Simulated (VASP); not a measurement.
# Driving VASP from ASE on Si2Ni, part 2 of 4

Do ASE scripts that read Si2Ni from different structure formats give one answer, and do several routes find one equilibrium volume? All runs use PBEsol. Left out of this account: 1 further run (fields: a reference on another mesh). The start is a cell from a database of measured crystal structures.

VASP 6.6.1, plane waves and PAW; the level of theory is named at each step.

So far. Step 2 (A single point (PBEsol, through ASE)): The pressure is -1.06 GPa and the largest force 0.000 eV/Å, so the cell is not at a minimum at these settings.

## Step 3: Self-consistent run (PBEsol, through ASE)

This step: PBEsol, spin-polarised from a ferromagnetic start; plane waves and PAW (Si, Ni) (VASP 6.6.1).

System of this step: Si2Ni. It takes space group Fm-3m (No. 225, cubic). The conventional cell has a = 5.406 Å, b = 5.406 Å, c = 5.406 Å, α = 90.00°, β = 90.00°, γ = 90.00°. Nearest to Si lie 4 Ni at 2.34 Å. Nearest to Ni lie 8 Si at 2.34 Å. Farther neighbours are not listed.

The single point through ASE, with the structure read from a CIF with its space group. The file expands to the conventional cell of 12 atoms, on a 4×4×4 mesh.

The input, run.py:

```python
import numpy as np
from ase.calculators.vasp import Vasp
from ase.io import read
from ase.dft.bandgap import bandgap

atoms = read('Si2Ni.cif')

calc = Vasp(
    xc='pbesol',
    pp='PBE',
    prec='Accurate',
    encut=400,
    ediff=1e-06,
    nelm=100,
    ismear=-1,
    sigma=0.05,
    lreal=False,
    algo='Normal',
    nbands=57,
    ispin=2,
    lasph=True,
    lmaxmix=4,
    lorbit=11,
    lwave=False,
    lcharg=False,
    kpar=4,
    isif=2,
    pp_version='64',
    setups={'Si': '', 'Ni': ''},
    kpts=(4, 4, 4),
    gamma=True,
    txt='vasp.out',
    magmom=[0.0, 0.0, 0.0, 0.0, 0.0, 0.0, 0.0, 0.0, 1.0, 1.0, 1.0, 1.0],
)
atoms.calc = calc

print("energy (eV):", round(atoms.get_potential_energy(), 6))
print("Fermi level (eV):", round(calc.get_fermi_level(), 4))
print("forces (eV/A):")
print(np.round(atoms.get_forces(), 4))
print("stress (GPa, Voigt, tension positive):", np.round(atoms.get_stress() * 160.21766, 3))
print("magnetic moment (muB):", round(atoms.get_magnetic_moment(), 3))
gap, p1, p2 = bandgap(calc, direct=False)
print("gap on the mesh (eV):", round(gap, 4))
```

The input, Si2Ni.cif:

```cif
data_Si2Ni
_cell_length_a 5.40600000
_cell_length_b 5.40600000
_cell_length_c 5.40600000
_cell_angle_alpha 90.00000000
_cell_angle_beta 90.00000000
_cell_angle_gamma 90.00000000
_space_group_name_H-M_alt 'Fm-3m'
_space_group_name_Hall '-F 4 2 3'
_space_group_IT_number 225
loop_
_space_group_symop_operation_xyz
'x,y,z'
'-x,-y,-z'
'-y,x,z'
'y,-x,-z'
'-x,-y,z'
'x,y,-z'
'y,-x,z'
'-y,x,-z'
'x,-y,-z'
'-x,y,z'
'-y,-x,-z'
'y,x,z'
'-x,y,-z'
'x,-y,z'
'y,x,-z'
'-y,-x,z'
'z,x,y'
'-z,-x,-y'
'z,-y,x'
'-z,y,-x'
'z,-x,-y'
'-z,x,y'
'z,y,-x'
'-z,-y,x'
'-z,x,-y'
'z,-x,y'
'-z,-y,-x'
'z,y,x'
'-z,-x,y'
'z,x,-y'
'-z,y,x'
'z,-y,-x'
'y,z,x'
'-y,-z,-x'
'x,z,-y'
'-x,-z,y'
'-y,z,-x'
'y,-z,x'
'-x,z,y'
'x,-z,-y'
'-y,-z,x'
'y,z,-x'
'-x,-z,-y'
'x,z,y'
'y,-z,-x'
'-y,z,x'
'x,-z,y'
'-x,z,-y'
'x,y+1/2,z+1/2'
'-x,-y+1/2,-z+1/2'
'-y,x+1/2,z+1/2'
'y,-x+1/2,-z+1/2'
'-x,-y+1/2,z+1/2'
'x,y+1/2,-z+1/2'
'y,-x+1/2,z+1/2'
'-y,x+1/2,-z+1/2'
'x,-y+1/2,-z+1/2'
'-x,y+1/2,z+1/2'
'-y,-x+1/2,-z+1/2'
'y,x+1/2,z+1/2'
'-x,y+1/2,-z+1/2'
'x,-y+1/2,z+1/2'
'y,x+1/2,-z+1/2'
'-y,-x+1/2,z+1/2'
'z,x+1/2,y+1/2'
'-z,-x+1/2,-y+1/2'
'z,-y+1/2,x+1/2'
'-z,y+1/2,-x+1/2'
'z,-x+1/2,-y+1/2'
'-z,x+1/2,y+1/2'
'z,y+1/2,-x+1/2'
'-z,-y+1/2,x+1/2'
'-z,x+1/2,-y+1/2'
'z,-x+1/2,y+1/2'
'-z,-y+1/2,-x+1/2'
'z,y+1/2,x+1/2'
'-z,-x+1/2,y+1/2'
'z,x+1/2,-y+1/2'
'-z,y+1/2,x+1/2'
'z,-y+1/2,-x+1/2'
'y,z+1/2,x+1/2'
'-y,-z+1/2,-x+1/2'
'x,z+1/2,-y+1/2'
'-x,-z+1/2,y+1/2'
'-y,z+1/2,-x+1/2'
'y,-z+1/2,x+1/2'
'-x,z+1/2,y+1/2'
'x,-z+1/2,-y+1/2'
'-y,-z+1/2,x+1/2'
'y,z+1/2,-x+1/2'
'-x,-z+1/2,-y+1/2'
'x,z+1/2,y+1/2'
'y,-z+1/2,-x+1/2'
'-y,z+1/2,x+1/2'
'x,-z+1/2,y+1/2'
'-x,z+1/2,-y+1/2'
'x+1/2,y,z+1/2'
'-x+1/2,-y,-z+1/2'
'-y+1/2,x,z+1/2'
'y+1/2,-x,-z+1/2'
'-x+1/2,-y,z+1/2'
'x+1/2,y,-z+1/2'
'y+1/2,-x,z+1/2'
'-y+1/2,x,-z+1/2'
'x+1/2,-y,-z+1/2'
'-x+1/2,y,z+1/2'
'-y+1/2,-x,-z+1/2'
'y+1/2,x,z+1/2'
'-x+1/2,y,-z+1/2'
'x+1/2,-y,z+1/2'
'y+1/2,x,-z+1/2'
'-y+1/2,-x,z+1/2'
'z+1/2,x,y+1/2'
'-z+1/2,-x,-y+1/2'
'z+1/2,-y,x+1/2'
'-z+1/2,y,-x+1/2'
'z+1/2,-x,-y+1/2'
'-z+1/2,x,y+1/2'
'z+1/2,y,-x+1/2'
'-z+1/2,-y,x+1/2'
'-z+1/2,x,-y+1/2'
'z+1/2,-x,y+1/2'
'-z+1/2,-y,-x+1/2'
'z+1/2,y,x+1/2'
'-z+1/2,-x,y+1/2'
'z+1/2,x,-y+1/2'
'-z+1/2,y,x+1/2'
'z+1/2,-y,-x+1/2'
'y+1/2,z,x+1/2'
'-y+1/2,-z,-x+1/2'
'x+1/2,z,-y+1/2'
'-x+1/2,-z,y+1/2'
'-y+1/2,z,-x+1/2'
'y+1/2,-z,x+1/2'
'-x+1/2,z,y+1/2'
'x+1/2,-z,-y+1/2'
'-y+1/2,-z,x+1/2'
'y+1/2,z,-x+1/2'
'-x+1/2,-z,-y+1/2'
'x+1/2,z,y+1/2'
'y+1/2,-z,-x+1/2'
'-y+1/2,z,x+1/2'
'x+1/2,-z,y+1/2'
'-x+1/2,z,-y+1/2'
'x+1/2,y+1/2,z'
'-x+1/2,-y+1/2,-z'
'-y+1/2,x+1/2,z'
'y+1/2,-x+1/2,-z'
'-x+1/2,-y+1/2,z'
'x+1/2,y+1/2,-z'
'y+1/2,-x+1/2,z'
'-y+1/2,x+1/2,-z'
'x+1/2,-y+1/2,-z'
'-x+1/2,y+1/2,z'
'-y+1/2,-x+1/2,-z'
'y+1/2,x+1/2,z'
'-x+1/2,y+1/2,-z'
'x+1/2,-y+1/2,z'
'y+1/2,x+1/2,-z'
'-y+1/2,-x+1/2,z'
'z+1/2,x+1/2,y'
'-z+1/2,-x+1/2,-y'
'z+1/2,-y+1/2,x'
'-z+1/2,y+1/2,-x'
'z+1/2,-x+1/2,-y'
'-z+1/2,x+1/2,y'
'z+1/2,y+1/2,-x'
'-z+1/2,-y+1/2,x'
'-z+1/2,x+1/2,-y'
'z+1/2,-x+1/2,y'
'-z+1/2,-y+1/2,-x'
'z+1/2,y+1/2,x'
'-z+1/2,-x+1/2,y'
'z+1/2,x+1/2,-y'
'-z+1/2,y+1/2,x'
'z+1/2,-y+1/2,-x'
'y+1/2,z+1/2,x'
'-y+1/2,-z+1/2,-x'
'x+1/2,z+1/2,-y'
'-x+1/2,-z+1/2,y'
'-y+1/2,z+1/2,-x'
'y+1/2,-z+1/2,x'
'-x+1/2,z+1/2,y'
'x+1/2,-z+1/2,-y'
'-y+1/2,-z+1/2,x'
'y+1/2,z+1/2,-x'
'-x+1/2,-z+1/2,-y'
'x+1/2,z+1/2,y'
'y+1/2,-z+1/2,-x'
'-y+1/2,z+1/2,x'
'x+1/2,-z+1/2,y'
'-x+1/2,z+1/2,-y'
loop_
_atom_site_label
_atom_site_type_symbol
_atom_site_symmetry_multiplicity
_atom_site_Wyckoff_symbol
_atom_site_fract_x
_atom_site_fract_y
_atom_site_fract_z
_atom_site_occupancy
Si1 Si 8 c 0.2500000000 0.7500000000 0.7500000000 1
Ni1 Ni 4 a 0.0000000000 0.0000000000 0.0000000000 1
```

PAW data sets: Si and Ni (PBE family, release 64).

Run with:

```console
> export ASE_VASP_COMMAND="mpirun -np 4 vasp_std"
> python run.py
```

The log of the run:

```text
energy (eV): -76.007187
Fermi level (eV): 10.3565
forces (eV/A):
[[ 0.  0.  0.]
 [ 0.  0.  0.]
 [ 0.  0.  0.]
 [ 0.  0.  0.]
 [ 0.  0.  0.]
 [ 0.  0.  0.]
 [-0.  0.  0.]
 [ 0.  0.  0.]
 [-0. -0.  0.]
 [-0. -0. -0.]
 [ 0.  0. -0.]
 [-0.  0. -0.]]
stress (GPa, Voigt, tension positive): [ 2.015  2.015  2.015 -0.    -0.    -0.   ]
magnetic moment (muB): -0.0
gap on the mesh (eV): 0.0
```

Wall time 20 s (4 MPI ranks of Intel Xeon 6975P-C (Granite Rapids), shared host); peak memory 1.1 GiB; 76 s of CPU time.

ASE turned this into the INCAR:

```
ENCUT = 400.000000
SIGMA = 0.050000
EDIFF = 1.00e-06
ALGO = Normal
GGA = PS
PREC = Accurate
ISIF = 2
ISMEAR = -1
ISPIN = 2
KPAR = 4
LMAXMIX = 4
LORBIT = 11
NBANDS = 57
NELM = 100
MAGMOM = 8*0.0000 4*1.0000
LASPH = .TRUE.
LCHARG = .FALSE.
LWAVE = .FALSE.
LREAL = .FALSE.
```

ASE turned this into the KPOINTS:

```
KPOINTS created by Atomic Simulation Environment
0
Gamma
4 4 4
0 0 0
```

VASP's own log, vasp.out:

```text
[banner, memory and clock lines left out]
running    4 mpi-ranks, on    1 nodes
 distrk:  each k-point on    1 cores,    4 groups
 distr:  one band on    1 cores,    1 groups

 POSCAR found type information on POSCAR SiNi
 POSCAR found :  2 types and      12 ions
 [... a notice as in an earlier step ...]

 LDA part: xc-table for (Slater+PW92), standard interpolation
 POSCAR, INCAR and KPOINTS ok, starting setup
 FFT: planning ... GRIDC
 FFT: planning ... GRID_SOFT
 FFT: planning ... GRID
 WAVECAR not read
 entering main loop
       N       E                     dE             d eps       ncg     rms          rms(c)
DAV:   1     0.415629877608E+03    0.41563E+03   -0.24062E+04  2280   0.109E+03
DAV:   2    -0.413547913037E+02   -0.45698E+03   -0.42603E+03  2326   0.280E+02
DAV:   3    -0.828675480302E+02   -0.41513E+02   -0.39295E+02  2590   0.940E+01
DAV:   4    -0.844462289341E+02   -0.15787E+01   -0.15627E+01  2743   0.178E+01
DAV:   5    -0.845000151160E+02   -0.53786E-01   -0.53739E-01  2996   0.322E+00    0.354E+01
DAV:   6    -0.103450644132E+03   -0.18951E+02   -0.17019E+02  2775   0.170E+02    0.515E+01
DAV:   7    -0.767272392214E+02    0.26723E+02   -0.54963E+01  2754   0.105E+02    0.937E+00
DAV:   8    -0.762675179023E+02    0.45972E+00   -0.10458E+01  3405   0.296E+01    0.614E+00
DAV:   9    -0.760248279663E+02    0.24269E+00   -0.14051E+00  3134   0.119E+01    0.146E+00
DAV:  10    -0.760190095509E+02    0.58184E-02   -0.32168E-02  3121   0.131E+00    0.905E-01
DAV:  11    -0.760148858931E+02    0.41237E-02   -0.46052E-03  2820   0.294E-01    0.422E-01
DAV:  12    -0.760146551673E+02    0.23073E-03   -0.83976E-04  2714   0.132E-01    0.165E-01
DAV:  13    -0.760146478787E+02    0.72886E-05   -0.57399E-05  3062   0.690E-02    0.967E-02
DAV:  14    -0.760146335004E+02    0.14378E-04   -0.49631E-05  3060   0.826E-02    0.298E-02
DAV:  15    -0.760146308179E+02    0.26825E-05   -0.18055E-05  3387   0.334E-02    0.655E-03
DAV:  16    -0.760146307697E+02    0.48206E-07   -0.10689E-06  1615   0.600E-03
   1 F= -.76014631E+02 E0= -.76007187E+02  d E =-.148878E-01  mag=    -0.0000
```

OUTCAR, selected parts (step 3):

```text
  LATTYP: Found a simple cubic cell.
 ALAT       =     5.4060000000

The static configuration has the point symmetry O_h .

 Found     10 irreducible k-points:

   k-points           NKPTS =     10   k-points in BZ     NKDIM =     10   number of bands    NBANDS=     57

   dimension x,y,z NGX =    36 NGY =   36 NGZ =   36
   dimension x,y,z NGXF=    72 NGYF=   72 NGZF=   72

   ENCUT  =  400.0 eV  29.40 Ry    5.42 a.u.   8.82  8.82  8.82*2*pi/ulx,y,z

   NELECT =      72.0000    total number of electrons

 E-fermi :  10.3565

 spin component 1
 k-point     1 :       0.0000    0.0000    0.0000
  band No.  band energies     occupation
    ...
     33       7.2133      1.00000
     34       9.9126      0.99986
     35       9.9126      0.99986
     36       9.9126      0.99986
     37      10.0930      0.99488
     38      11.6988      0.00000
     39      11.6988      0.00000
     40      11.6988      0.00000
     41      12.0576      0.00000
     42      12.0576      0.00000
    ...

 k-point     2 :       0.2500    0.0000    0.0000
  band No.  band energies     occupation
    ...
     33       7.6224      1.00000
     34       9.9139      0.99986
     35       9.9983      0.99923
     36      10.2071      0.95197
     37      10.2071      0.95197
     38      10.5958      0.00828
     39      10.5958      0.00828
     40      11.3055      0.00000
     41      11.8148      0.00000
     42      12.6724      0.00000
    ...

 k-point     3 :       0.5000    0.0000    0.0000
  band No.  band energies     occupation
    ...
     34       8.5421      1.00000
     35       8.6548      1.00000
     36       8.6548      1.00000
     37       9.9296      0.99980
     38       9.9296      0.99980
     39      12.2542      0.00000
     40      12.2542      0.00000
     41      12.5806      0.00000
     42      12.5806      0.00000
     43      12.5806      0.00000
    ...

 k-point     4 :       0.2500    0.2500    0.0000
  band No.  band energies     occupation
    ...
     31       7.7020      1.00000
     32       7.9891      1.00000
     33       7.9891      1.00000
     34       8.9070      1.00000
     35       8.9734      1.00000
     36      10.5302      0.03006
     37      10.7021      0.00099
     38      10.7021      0.00099
     39      11.5558      0.00000
     40      11.7343      0.00000
    ...

  Total       -1.9873584     -1.9873584     -1.9873584      0.0000000     -0.0000000      0.0000000
  in kB      -20.1538798    -20.1538798    -20.1538798      0.0000000     -0.0000000      0.0000000
  external PRESSURE =     -20.1538798 kB  Pullay stress =       0.0000000 kB

  energy-cutoff  :      400.00
  volume of cell :      157.99
      direct lattice vectors                 reciprocal lattice vectors
     5.406000000  0.000000000  0.000000000     0.184979652  0.000000000  0.000000000
     0.000000000  5.406000000  0.000000000     0.000000000  0.184979652  0.000000000
     0.000000000  0.000000000  5.406000000     0.000000000  0.000000000  0.184979652

 POSITION                                       TOTAL-FORCE (eV/Angst)
 -----------------------------------------------------------------------------------
      1.35150      4.05450      4.05450         0.000000      0.000000      0.000000
      4.05450      1.35150      1.35150         0.000000      0.000000      0.000000
      1.35150      1.35150      4.05450         0.000000      0.000000      0.000000
      4.05450      4.05450      1.35150         0.000000      0.000000      0.000000
      4.05450      1.35150      4.05450         0.000000      0.000000      0.000000
      1.35150      4.05450      1.35150         0.000000      0.000000      0.000000
      4.05450      4.05450      4.05450        -0.000000      0.000000      0.000000
      1.35150      1.35150      1.35150         0.000000      0.000000      0.000000
      0.00000      0.00000      0.00000        -0.000000     -0.000000      0.000000
      0.00000      2.70300      2.70300        -0.000000     -0.000000     -0.000000
      2.70300      0.00000      2.70300         0.000000      0.000000     -0.000000
      2.70300      2.70300      0.00000        -0.000000      0.000000     -0.000000
 -----------------------------------------------------------------------------------
    total drift:                                0.000000      0.000000      0.000000

  FREE ENERGIE OF THE ION-ELECTRON SYSTEM (eV)
  ---------------------------------------------------
  free  energy   TOTEN  =       -76.0146307697 eV

  energy  without entropy=      -75.9997429743  energy(sigma->0) =      -76.00718687

 total charge
# of ion       s       p       d       tot
------------------------------------------
    1        0.736   0.845   0.000   1.581
    2        0.736   0.845   0.000   1.581
    3        0.736   0.845   0.000   1.581
    4        0.736   0.845   0.000   1.581
    5        0.736   0.845   0.000   1.581
    6        0.736   0.845   0.000   1.581
    7        0.736   0.845   0.000   1.581
    8        0.736   0.845   0.000   1.581
    9        0.564   0.815   8.445   9.824
   10        0.564   0.815   8.445   9.824
   11        0.564   0.815   8.445   9.824
   12        0.564   0.815   8.445   9.824
--------------------------------------------------
tot          8.147  10.016  33.779  51.942

 magnetization (x)
# of ion       s       p       d       tot
------------------------------------------
    1        0.000   0.000   0.000   0.000
    2        0.000   0.000   0.000   0.000
    3        0.000   0.000   0.000   0.000
    4        0.000   0.000   0.000   0.000
    5        0.000   0.000   0.000   0.000
    6        0.000   0.000   0.000   0.000
    7        0.000   0.000   0.000   0.000
    8        0.000   0.000   0.000   0.000
    9       -0.000  -0.000   0.000  -0.000
   10       -0.000  -0.000   0.000  -0.000
   11       -0.000  -0.000   0.000  -0.000
   12       -0.000  -0.000   0.000  -0.000
--------------------------------------------------
tot         -0.000   0.000   0.000   0.000

[... 1 part as in an earlier step ...]

[... 10 further parts left out ...]
```

The k-mesh is coarse for a metal. At this level the cell is under a tension of 2.0 GPa, so at these settings it is away from equilibrium.

This step gave:

* SCF cycles: 16
* electrons: 72
* bands: 57
* irreducible k-points: 10
* free energy (TOTEN): -76.0146 eV
* energy at zero smearing: -76.0072 eV
* Fermi energy: 10.36 eV
* pressure: -2.015 GPa

The spin moment in the PAW sphere vanishes on all atoms.

The energy lies -6.40 meV an atom from the first script, since this cell and mesh sample the zone at other points.

(Part 2 of 4 ends here.)

[Lines on the potential files, build, host, timing and source positions are cut from VASP's logs without a mark.]

[Logs are printed without paths, hosts, clocks, repeated set-up lines and the standing remarks that a program may print on its own settings, such as how far it seeks lower states.]

[Hosts, paths, dates, database ids (printed as entryN), source tags and the programs' standing remarks are cut or masked in the printed files.]

[A measured line is paired with the nearest computed mode of its activity, which favours agreement.]

[In band tables of VASP the shares of atoms and orbitals are scaled to a sum of 1 inside the atoms' spheres.]
